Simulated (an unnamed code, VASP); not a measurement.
One calculation of Cr3Co, two programs

```
Cr Co
1.0
     3.56495    0.00000    0.00000
     0.00000    3.56495    0.00000
     0.00000    0.00000    3.56495
Cr Co
3 1
Direct
  0.00000 0.50000 0.50000
  0.50000 0.00000 0.50000
  0.50000 0.50000 0.00000
  0.00000 0.00000 0.00000
```

Alike in both runs: functional PBE; k mesh 6 × 6 × 6; occupations gaussian, width 0.1 eV; no spin polarisation.

The unnamed code relaxed the structure, and its values are those at the end. VASP's run is a single point on that final structure, the one shown.

|  | VASP | unnamed code |
| --- | --- | --- |
| version | VASP 6.6.1 | unnamed code |
| potentials or method | VASP PAW PBE potentials, release 64 (Cr_pv, Co) | scalar-relativistic, plane waves, PAW |
| plane-wave cutoff (eV) | 520 | 420 |
| valence electrons in the cell | 45 | 59 |

```csv
,VASP,unnamed code,unnamed code less VASP
gap on the k mesh at the Fermi level (eV),none,none,-
pressure (GPa),-0.4,0.1,+0.49
```

A gap of «none» marks a metal or a gap that the smearing closes. The two sets of potentials don't hold the same shells in valence.

Caveats: the run has no spin polarisation. Spin polarisation is off, so any magnetic state and its effect on volume and gap are missing.

Run times:

- unnamed code: 7.1 s of wall time on 1 thread of an Arm Neoverse V2, started by `dft run input.yaml --threads 1 --pin off --max-ram 2560MiB --backend cpu --events-out ev --progress --plain --runs-dir out`.

Each time is that of a single run on a host shared with other jobs, which can slow it. The unnamed code's time covers its whole relaxation, of 4 steps. The unnamed code was a development build. These times show the scale of the cost.
